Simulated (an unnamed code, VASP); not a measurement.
# Cross-check of KF between VASP and the unnamed code

Aim: how closely do two programs agree when they are given the same cell, functional and k mesh? The cell is generated by rule, not measured, and may not be a known phase. Of the first pair: The two relaxations start from unlike cells of this crystal (the structure described is the unnamed code's start), so only their ends are compared.

Method: plane waves, with VASP 6.6.1 beside it; PBE, in the unnamed code.

### Step 1. Set-up

The structure is hexagonal, space group P6_3/mmc (No. 194). Conventional cell: a = 4.318 Å, b = 4.318 Å, c = 6.233 Å, α = 90.00°, β = 90.00°, γ = 120.00°. Nearest to K lie 5 F at 2.49 to 3.12 Å. Nearest to F lie 5 K at 2.49 to 3.12 Å. Farther neighbours and most contacts between anions are not listed.

### Step 2. The unnamed code: relaxation of cell and atoms, PBE

The unnamed code runs on its default PAW (the set named soft_2) files.

The relaxed volume is the usual yardstick between codes: in a stiff, nearly cubic crystal its relative difference is about their pressure difference at one cell divided by the bulk modulus.

File input.yaml:

```yaml
crystal:
  lattice:
    - [4.31835, 0.0, 0.0]
    - [-2.15917, 3.7398, 0.0]
    - [0.0, 0.0, 6.233]
  atoms:
    - { symbol: K, position: [0.333333, 0.666667, 0.25] }
    - { symbol: K, position: [0.666667, 0.333333, 0.75] }
    - { symbol: F, position: [0.666667, 0.333333, 0.25] }
    - { symbol: F, position: [0.333333, 0.666667, 0.75] }
kpoints:
  mp_grid: { grid: [6, 6, 4] }
hamiltonian:
  xc: pbe
scf:
  occupations: { method: gaussian, width: 0.02 }
output:
  forces: true
  stress: true
  eigenvalues: true
  write_density: true
  write_potential: true
  elf: true
  volumetric_format: npy
relax:
  adjacent_minimum: "off"
  f_tol: 0.005
  max_steps: 80
  cell: { stress_tol: 0.05 }
```

The run is started by

```console
$ dft run input.yaml --threads 4 --pin off --max-ram 7168MiB --backend cpu --events-out ev --progress --plain --runs-dir out
```

Numbers of over 12 decimals in the logs are rounded to 6 here.

What it wrote:

```text
Warning: the atoms were moved onto the symmetric positions of the space group found under crystal.symmetry.tolerance 1.0e-5 (fractional; no operation is sought that the atoms, as they stand in a round, miss by more than twice it, and no atom is moved by as much as it), and the run uses the moved positions. Before a round's move an operation carried an atom to 4.32e-6 Å from where it should land, the largest such dist [...]
Engine: dft, aarch64-unknown-linux-gnu
Pseudopotentials: kind: paw
Pseudopotential: K, paw, valence charge 9, recommended cutoff 420 eV (normal), K.paw
Pseudopotential: F, paw, valence charge 7, recommended cutoff 420 eV (normal), F.paw
Functional definition: PBE
  parameter kappa = 0.804
  parameter beta = 0.066725
  exchange = pbe_x(kappa = kappa, mu = beta*pi^2/3)
  correlation = pbe_c(beta = beta)
Crystal: 4 atoms, lattice volume = 100.661 Å³
Basis set: ecut = 420 eV, 1983 PW (Γ), exchange–correlation on 60×60×90 points (8 copies of the dense FFT grid, shifted against one another)
Bands: 20, of which v1, the nominal top of the filled ones, is band 16 counted from 1 (15 counted from 0)
Symmetry: 24 space group operations
Space group: P63/mmc (ITA 194), of the structure as read, at distance tolerance 4.7e-5 Å
k-points: 21 of 144
Non-local potential: K, projectors of the file, l = 0: 3, l = 1: 2, l = 2: 2
Non-local potential: F, projectors of the file, l = 0: 2, l = 1: 2, l = 2: 1
PAW form: soft (Blöchl's): semilocal exchange-correlation on the pseudo side does not see the compensation charge
PAW one-centre angular grid: K, 110 points (default); XC on 64 Gauss nodes
PAW one-centre angular grid: F, 110 points (default); XC on 64 Gauss nodes
Initial density: superposition of atomic densities (neutral atoms: chi_scale 0, normalization atom), corrected by the library's trained network
Initial wavefunctions: pseudopotential atomic-orbital guess
Functional: x = pbe(κ = 0.804, μ = 0.219515), c = pbe(β = 0.066725)
SCF iter   1: F=—  HF=-4697.247616 eV  |F-HF|=—  |Δ(HF+E_count)|=         —  Δρ=5.25e-4  dr2=2.03e-4  ethr=1.77e-3  ⟨swp⟩=6.6  Hψ=2302  notcnv=0
[...]
Crystal: 4 atoms, lattice volume = 95.996 Å³
Basis set: ecut = 420 eV, 1859 PW (Γ), exchange–correlation on 64×64×80 points (8 copies of the dense FFT grid, shifted against one another)
iter 1 solved again at ethr=6.85e-7 eV; its pass at ethr=3.10e-3 eV (dr2=2.19e-4 eV) is discarded
SCF iter   1: F=—  HF=-4697.463978 eV  |F-HF|=—  |Δ(HF+E_count)|=         —  Δρ=4.97e-4  dr2=2.25e-4  ethr=6.85e-7  ⟨swp⟩=2.5  Hψ=2592  notcnv=0
preconditioner: auto → Resta (q_TF=auto, 2.272 Å⁻¹)  ε∞=2.6  [insulator: Δε(μ)=5.266 eV  Ē_g=15.808 eV  σ=0.020 eV  W_gap=1.00  n_scr=20 (ndim 8)  ℏωp=20.1 eV  f_vac=0.273  D(μ)=0.00/eV (n_scr^D=0)  ε∞_Penn≈2.6]
SCF iter   2: F=—  HF=-4697.463862 eV  |F-HF|=—  |Δ(HF+E_count)|=   1.16e-4  Δρ=2.85e-4  dr2=4.62e-5  ethr=6.85e-7  ⟨swp⟩=2.0  Hψ=552  notcnv=0
SCF iter   3: F=—  HF=-4697.463854 eV  |F-HF|=—  |Δ(HF+E_count)|=   8.58e-6  Δρ=1.14e-4  dr2=1.28e-5  ethr=1.44e-7  ⟨swp⟩=2.0  Hψ=560  notcnv=0
SCF iter   4: F=—  HF=-4697.463853 eV  |F-HF|=—  |Δ(HF+E_count)|=   1.30e-6  Δρ=2.33e-5  dr2=3.85e-7  ethr=4.01e-8  ⟨swp⟩=2.8  Hψ=757  notcnv=0
SCF iter   5: F=-4697.463853 eV  HF=-4697.463853 eV  |F-HF|=1.50e-8  |Δ(HF+E_count)|=   2.38e-7  Δρ=3.33e-6  dr2=7.99e-9  ethr=8.59e-10  ⟨swp⟩=8.7  Hψ=2809  notcnv=0
SCF 8 converged in 5 iterations: F = -4697.463853 eV  dr2 = 7.99e-9
relax step   8: F+E_penalty+E_count = -4697.46385282 eV  Δ(F+E_penalty+E_count) = -6.425e-4 eV  max|allowed force component| = 4.279e-17 eV/Å  Δτ_max = 0.0000 Å  P = +0.048 GPa  Ω = 95.996 Å³  energy of the carried Pulay correction = -7.681e-4 eV  (5 SCF iters, dr2 threshold 2.75e-7 eV, accepted)
[...]
relax step   9: F+E_penalty+E_count = -4697.46362012 eV  Δ(F+E_penalty+E_count) = +2.327e-4 eV  max|allowed force component| = 4.915e-17 eV/Å  Δτ_max = 0.0000 Å  P = +0.000 GPa  Ω = 96.177 Å³  energy of the carried Pulay correction = -1.047e-3 eV  (5 SCF iters, dr2 threshold 1.16e-8 eV, accepted)
[...]
relax step  10: F+E_penalty+E_count = -4697.46466855 eV  Δ(F+E_penalty+E_count) = -1.048e-3 eV  max|allowed force component| = 5.320e-17 eV/Å  Δτ_max = 0.0000 Å  P = +0.026 GPa  Ω = 96.177 Å³  stress off target by 4.25e-2 GPa  SCF on the basis re-selected at this cell (its energy is not comparable with the rows above)  (7 SCF iters)
basis re-selected at this cell: Δ(F+E_penalty+E_count) = -1.048e-3 eV, ΔP = +0.026 GPa vs the last step (what re-selecting the basis moved, of the pressure what is left beyond the Pulay correction that the steps carried, after the strain that the cell walked since its last selection, with what the two solves' SCF thresholds leave and, on support functions, any second-order correction that the steps lacked; it is no measure of the basis error at this ecutwfc). The dense FFT grid was sized anew with the basis: this SCF ran on 32×32×36 points, the steps before it on 32×32×40, so part of this shift can come from that change (see relax.cell in the input reference). [rest of the remark cut]
SCF converged after 7 iterations
Free energy (F): -4697.464669 eV
Harris-Foulkes:  -4697.464669 eV  (|F-HF|=9.09e-13)
Internal energy: -4697.464669 eV  (E = F + TS)
E sigma→0 (E₀):  -4697.464669 eV
Fermi energy:    2.576728 eV
--- Per-component energies (eV) ---
  E_band       = -301.701974
  E_kinetic    = 923.433801
  E_local      = -2651.508655  (includes V_loc(G=0)·N_el)
  E_nonlocal   = 171.813689
  E_hartree    = 990.675534
  E_xc         = -432.497005
  E_vxc        = -537.562352  (∫ρ·V_xc dr)
  E_paw        = -1964.239357  (= ΣΔE_a)
  E_vpaw       = -189.233679  (= ΣTr[D̂ρ^β])
  E_aug_tail   = 0.004111  (compensation charges beyond the density's cutoff)
  E_ewald      = -1735.146787
  E_smearing   = -0.000000  (= −TS)
  E_closure    = 0.000000  (closes the sum)
  Σ components = -4697.464669   (vs F -4697.464669, Δ=0.00e0)
--- Forces (eV/Å), atoms counted from 1 ---
  atom   1  K     -0.00000000     0.00000000     0.00000000
  atom   2  K      0.00000000    -0.00000000    -0.00000000
  atom   3  F      0.00000000    -0.00000000    -0.00000000
  atom   4  F     -0.00000000     0.00000000     0.00000000
  max |Σ_I F_I| component: 2.78e-17 eV/Å
--- Stress (GPa, compression-positive) ---
        0.042513      -0.000000       0.000000
       -0.000000       0.042513       0.000000
        0.000000       0.000000      -0.005861
  P = ⅓ Tr σ = 0.0264 GPa (0.264 kbar)
--- Band table (eV; the first three rows and the last of 21) ---
  k-point 0: bands = [... 12 lower, -0.3224, -0.3224, -0.2281, -0.0469, 5.2003, 9.6132, 10.3334, 10.3334]
  k-point 1: bands = [... 12 lower, -0.3388, -0.3354, -0.3354, -0.2674, 5.6547, 8.3099, 10.3647, 10.3647]
  k-point 2: bands = [... 12 lower, -0.3489, -0.3489, -0.3489, -0.3489, 6.7780, 6.7780, 10.7018, 10.7018]
  k-point 20: bands = [... 12 lower, -0.3078, -0.3078, -0.2032, -0.2032, 7.7989, 7.7989, 10.0792, 10.0792]
--- Relaxed structure (8 steps of the walk, 8 accepted, 2 SCFs on fresh bases) ---
  F+E_penalty+E_count = -4697.46466855 eV   max|allowed force component| = 5.320e-17 eV/Å   (the final SCF, on the basis selected at the relaxed cell)
  cell:  # Å, volume = 96.1768 Å³
    - [4.545292, -3.038458817731959e-6, 0.0]
    - [-2.272643, 3.936340, 0.0]
    - [0.0, 0.0, 5.375465]
  atoms:
    - { symbol: K, position: [0.333333, 0.666667, 0.250000] }
    - { symbol: K, position: [0.666667, 0.333333, 0.750000] }
    - { symbol: F, position: [0.666667, 0.333333, 0.250000] }
    - { symbol: F, position: [0.333333, 0.666667, 0.750000] }
```

Run time: 8.1 s. Hardware: 4 threads of Arm Neoverse V1, shared host; peak memory 0.39 GiB.

In the SCF lines HF is the Harris–Foulkes energy and dr2 the Hartree energy of the density residual, in eV; the loop may stop once dr2 is under the threshold and the program's other checks hold. Hψ counts applications of the Hamiltonian.

### Step 3. VASP: relaxation of cell and atoms, PBE

Its own start cell and the same functional, mesh and smearing now go to VASP, with its own data sets.

Lines of VASP's logs that name or quote its potential files are left out.

File INCAR:

```
SYSTEM = KF
PREC = Accurate
ENCUT = 600
EDIFF = 1E-07
NELM = 120
ISMEAR = 0
SIGMA = 0.02
LREAL = .FALSE.
ALGO = Normal
GGA = PE
NBANDS = 22
LORBIT = 11
LWAVE = .FALSE.
LCHARG = .FALSE.
ISIF = 3
IBRION = 2
NSW = 80
EDIFFG = -0.005
LASPH = .TRUE.
GGA_COMPAT = .FALSE.
NELMIN = 4
EFERMI = MIDGAP
KPAR = 2
```

File POSCAR:

```
KF
1.0
    4.5476869399     -0.0000031367      0.0000000000
   -2.2738402910      3.9384136388      0.0000000000
    0.0000000000      0.0000000000      5.3783757509
K F
2 2
Direct
    0.3333332888      0.6666665775      0.2500000000
    0.6666667112      0.3333334225      0.7500000000
    0.6666667112      0.3333334225      0.2500000000
    0.3333332888      0.6666665775      0.7500000000
```

File KPOINTS:

```
Automatic mesh
0
Gamma
6 6 4
0 0 0
```

The projector-augmented-wave data sets are K_sv and F (PBE family, release 64).

The run is started by

```console
$ mpirun -np 2 vasp_std
```

What it wrote:

```text
[banner, memory and clock lines left out]
running    2 mpi-ranks, on    1 nodes
 distrk:  each k-point on    1 cores,    2 groups
 distr:  one band on    1 cores,    1 groups

 POSCAR found type information on POSCAR K F
 POSCAR found :  2 types and       4 ions
 LDA part: xc-table for (Slater+PW92), standard interpolation
 POSCAR, INCAR and KPOINTS ok, starting setup
 FFT: planning ... GRIDC
 FFT: planning ... GRID_SOFT
 FFT: planning ... GRID
 WAVECAR not read
 entering main loop
       N       E                     dE             d eps       ncg     rms          rms(c)
DAV:   1     0.288291374032E+03    0.28829E+03   -0.17010E+04   924   0.149E+03
DAV:   2    -0.712972264137E-01   -0.28836E+03   -0.27564E+03  1290   0.397E+02
DAV:   3    -0.178918112409E+02   -0.17821E+02   -0.17723E+02  1200   0.892E+01
DAV:   4    -0.194759593887E+02   -0.15841E+01   -0.15819E+01  1632   0.153E+01
DAV:   5    -0.194836018916E+02   -0.76425E-02   -0.76423E-02  1170   0.144E+00    0.930E+00
DAV:   6    -0.165526515673E+02    0.29310E+01   -0.11509E+01  1068   0.205E+01    0.492E+00
DAV:   7    -0.164693438855E+02    0.83308E-01   -0.51865E-01  1200   0.426E+00    0.332E+00
DAV:   8    -0.164467980479E+02    0.22546E-01   -0.17203E-01  1080   0.363E+00    0.536E-01
DAV:   9    -0.164522593796E+02   -0.54613E-02   -0.24792E-02  1136   0.859E-01    0.212E-01
DAV:  10    -0.164604541148E+02   -0.81947E-02   -0.76796E-03   966   0.608E-01    0.145E-01
DAV:  11    -0.164602122161E+02    0.24190E-03   -0.21255E-03  1146   0.270E-01    0.310E-02
DAV:  12    -0.164602390472E+02   -0.26831E-04   -0.20436E-04  1320   0.723E-02    0.870E-03
DAV:  13    -0.164602449998E+02   -0.59526E-05   -0.11561E-05  1100   0.284E-02    0.107E-02
DAV:  14    -0.164602451822E+02   -0.18240E-06   -0.66401E-07  1248   0.614E-03    0.352E-03
DAV:  15    -0.164602451881E+02   -0.58458E-08   -0.39864E-07   960   0.381E-03
   1 F= -.16460245E+02 E0= -.16460245E+02  d E =-.164602E+02
 curvature:   0.00 expect dE= 0.000E+00 dE for cont linesearch  0.000E+00
 trial: gam= 0.00000 g(F)=  0.647E-40 g(S)=  0.186E-04 ort = 0.000E+00 (trialstep = 0.100E+01)
 search vector abs. value=  0.186E-04
 bond charge predicted
       N       E                     dE             d eps       ncg     rms          rms(c)
DAV:   1    -0.164604208939E+02   -0.17571E-03   -0.38386E-03  1098   0.535E-01    0.967E-02
DAV:   2    -0.164602749212E+02    0.14597E-03   -0.66267E-04  1212   0.185E-01    0.268E-02
DAV:   3    -0.164602560406E+02    0.18881E-04   -0.32524E-05  1330   0.467E-02    0.161E-02
DAV:   4    -0.164602526986E+02    0.33421E-05   -0.11740E-05  1478   0.212E-02    0.122E-02
DAV:   5    -0.164602548651E+02   -0.21665E-05   -0.15459E-06  1592   0.807E-03    0.195E-03
DAV:   6    -0.164602549465E+02   -0.81415E-07   -0.46350E-07  1346   0.509E-03
   2 F= -.16460255E+02 E0= -.16460255E+02  d E =-.975842E-05
 trial-energy change:   -0.000010  1 .order   -0.000013   -0.000019   -0.000007
 step:   1.5635(harm=  1.5635)  dis= 0.00000  next Energy=   -16.460260 (dE=-0.145E-04)
 reached required accuracy - stopping structural energy minimisation
```

OUTCAR, selected parts (step 3):

```text
ion  position               nearest neighbor table
   1  0.333  0.667  0.250-   3 2.63   3 2.63   3 2.63   4 2.69   4 2.69   2 3.76   2 3.76   2 3.76
                             2 3.76   2 3.76   2 3.76
   2  0.667  0.333  0.750-   4 2.63   4 2.63   4 2.63   3 2.69   3 2.69   1 3.76   1 3.76   1 3.76
                             1 3.76   1 3.76   1 3.76
   3  0.667  0.333  0.250-   1 2.63   1 2.63   1 2.63   2 2.69   2 2.69
   4  0.333  0.667  0.750-   2 2.63   2 2.63   2 2.63   1 2.69   1 2.69

  LATTYP: Found a hexagonal cell.
 ALAT       =     4.5476869399
 C/A-ratio  =     1.1826618283

 Subroutine GETGRP returns: Found 24 space group operations
 (whereof 12 operations were pure point group operations)

The static configuration has the point symmetry D_3d.
 The point group associated with its full space group is D_6h.

 Found     21 irreducible k-points:

   k-points           NKPTS =     21   k-points in BZ     NKDIM =     21   number of bands    NBANDS=     22

   dimension x,y,z NGX =    36 NGY =   36 NGZ =   48
   dimension x,y,z NGXF=    72 NGYF=   72 NGZF=   96

   ENCUT  =  600.0 eV  44.10 Ry    6.64 a.u.   9.08  9.08 10.74*2*pi/ulx,y,z

   NELECT =      32.0000    total number of electrons

 k-points in reciprocal lattice and weights: Automatic mesh
   0.00000000  0.00000000  0.00000000       0.007
   0.16666667  0.00000000  0.00000000       0.042
   0.33333333 -0.00000000  0.00000000       0.042
   0.50000000  0.00000000  0.00000000       0.021
   0.16666667  0.16666667  0.00000000       0.042
   0.33333333  0.16666667  0.00000000       0.083
   0.33333333  0.33333333  0.00000000       0.014
   0.00000000  0.00000000  0.25000000       0.014
   0.16666667  0.00000000  0.25000000       0.083
[...]
0.33333333  0.16666667  0.50000000       0.083
   0.33333333  0.33333333  0.50000000       0.014

 average (electrostatic) potential at core
       1 -36.9498       2 -36.9498       3 -78.5881       4 -78.5881

 E-fermi :  -0.8165

 k-point     1 :       0.0000    0.0000    0.0000
  band No.  band energies     occupation
    ...
     12      -3.7143      2.00000
     13      -3.7073      2.00000
     14      -3.7073      2.00000
     15      -3.6165      2.00000
     16      -3.4329      2.00000
     17       1.8000      0.00000
     18       6.2152      0.00000
     19       6.9518      0.00000
     20       6.9518      0.00000
     21       7.3236      0.00000
    ...

 k-point     2 :       0.1667    0.0000    0.0000
  band No.  band energies     occupation
    ...
     12      -3.7203      2.00000
     13      -3.6967      2.00000
     14      -3.6561      2.00000
     15      -3.6118      2.00000
     16      -3.4511      2.00000
     17       2.2201      0.00000
     18       6.4419      0.00000
     19       6.5534      0.00000
     20       6.6514      0.00000
     21       6.6597      0.00000
    ...

 k-point     3 :       0.3333   -0.0000    0.0000
  band No.  band energies     occupation
    ...
     12      -3.7422      2.00000
     13      -3.6441      2.00000
     14      -3.5954      2.00000
     15      -3.5704      2.00000
     16      -3.4936      2.00000
     17       3.1825      0.00000
     18       5.6355      0.00000
     19       5.7190      0.00000
     20       6.2332      0.00000
     21       7.3357      0.00000
    ...

  Total       -0.0000450     -0.0000450     -0.0157734     -0.0000000     -0.0000000      0.0000000
  in kB       -0.0007497     -0.0007497     -0.2625355     -0.0000000     -0.0000000      0.0000000
  external PRESSURE =      -0.0880116 kB  Pullay stress =       0.0000000 kB

  energy-cutoff  :      600.00
  volume of cell :       96.26
      direct lattice vectors                 reciprocal lattice vectors
     4.547006979 -0.000003136  0.000000000     0.219924975  0.126973527 -0.000000000
    -2.273500311  3.937824775 -0.000000000     0.000000175  0.253947409  0.000000000
     0.000000000 -0.000000000  5.376099352    -0.000000000  0.000000000  0.186008467

 POSITION                                       TOTAL-FORCE (eV/Angst)
 -----------------------------------------------------------------------------------
      0.00000      2.62522      1.34402         0.000000     -0.000000      0.000000
      2.27350      1.31261      4.03207         0.000000      0.000000     -0.000000
      2.27350      1.31261      1.34402        -0.000000     -0.000000      0.000000
      0.00000      2.62522      4.03207         0.000000      0.000000     -0.000000
 -----------------------------------------------------------------------------------
    total drift:                               -0.000000     -0.000199     -0.000000

  FREE ENERGIE OF THE ION-ELECTRON SYSTEM (eV)
  ---------------------------------------------------
  free  energy   TOTEN  =       -16.4602549465 eV

  energy  without entropy=      -16.4602549465  energy(sigma->0) =      -16.46025495

 reached required accuracy - stopping structural energy minimisation

 total charge
# of ion       s       p       d       tot
------------------------------------------
    1        1.957   5.590   0.031   7.579
    2        1.957   5.590   0.031   7.579
    3        1.726   4.348   0.000   6.074
    4        1.726   4.348   0.000   6.074
--------------------------------------------------
tot          7.367  19.876   0.063  27.305

[... 3 further parts left out ...]
```

CONTCAR:

```
KF
   1.00000000000000
     4.5470069785342559   -0.0000031363108546    0.0000000000000000
    -2.2735003108615888    3.9378247749451813   -0.0000000000000000
     0.0000000000000000   -0.0000000000000000    5.3760993518027007
  K               F
     2     2
Direct
     0.3333332887999987    0.6666665775000027    0.2500000000000000
     0.6666667112000013    0.3333334224999973    0.7500000000000000
     0.6666667112000013    0.3333334224999973    0.2500000000000000
     0.3333332887999987    0.6666665775000027    0.7500000000000000
```

The gap is read on the k-mesh alone, so it is an upper bound where the band edges lie off the mesh. The run keeps the 24 symmetry operations of its start, so it cannot find a distortion of lower symmetry.

### Step 4. Differences

Known differences besides the potentials themselves: the cutoff is 420 eV in the unnamed code and 600 eV in VASP; the unnamed code adds a Pulay correction to the stress that steers its cell, VASP none. Total energies have different zeros and are not compared.

The two programs side by side:

| quantity | unnamed code | VASP | difference |
| --- | --- | --- | --- |
| volume (Å³) | 96.18 | 96.26 | -0.09 % |
| edge a after relaxation, in the typed setting (Å) | 4.545 | 4.547 | -0.04 % |
| edge c after relaxation, in the typed setting (Å) | 5.375 | 5.376 | -0.01 % |

(Continued in part 2 of 2.)

[Lines on the potential files, build, host, timing and source positions are cut from VASP's logs without a mark.]

[Logs are printed without paths, hosts, clocks, repeated set-up lines and the standing remarks that a program may print on its own settings, such as how far it seeks lower states.]

[Hosts, paths, dates, database ids (printed as entryN), source tags and the programs' standing remarks are cut or masked in the printed files.]

[VASP runs that did not converge can be left out without a line of their own.]
